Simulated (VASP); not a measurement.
Level of theory: PBE GGA, VASP's PBE PAW potentials (set 64) (plane waves; VASP).

VASP ran on this input.

### INCAR
```
! general
SYSTEM =Sn
PREC   =Accurate
ENCUT  =400
LREAL  =.False.   ! projection in real space or not
LASPH  =.True.   ! aspherical one-centre terms

! electronic loop
EDIFF  =1E-6   ! SCF stop (eV)
NELM   =100   ! most electronic steps
ALGO   =Normal
LMAXMIX=4   ! l cut-off of mixed one-centre charges

! smearing
ISMEAR =0
SIGMA  =0.05   ! width (eV)

! functional
GGA    =PE

! ions
ISIF   =2   ! forces and stress, cell fixed

! output
LWAVE  =.False.
LCHARG =.False.
```

KPOINTS:
```
Automatic mesh
0
Gamma
6 6 6
0 0 0
```

**POSCAR**
```
Sn
1
    0.0000000000     3.2665100000     3.2526990000
    3.2590530000     0.0000000000     3.2526990000
    3.2590530000     3.2665100000     0.0000000000
Sn
2
Direct
  0.0000000000   0.0000000000   0.0000000000
  0.2366050000   0.2633950000   0.2633950000
```

POTCAR, in this order: Sn_d (PBE.64 set). Program: vasp_std.

**Question.** What will the output report for the number of irreducible k-points (NKPTS), number of bands (NBANDS), largest plane-wave count, number of space-group operations, FFT grid (NGX, NGY, NGZ)?

**Answer.** 
The number of irreducible k-points (NKPTS) comes out as 68 and the number of bands (NBANDS) is 18. The largest plane-wave count is 1276 and the number of space-group operations comes out as 4. The FFT grid (NGX, NGY, NGZ) comes out as 30 × 30 × 30.

The compound is Sn in the diamond structure, grey tin, stable below 13 °C. The cell was not relaxed at this level, atoms are displaced from their ideal sites.
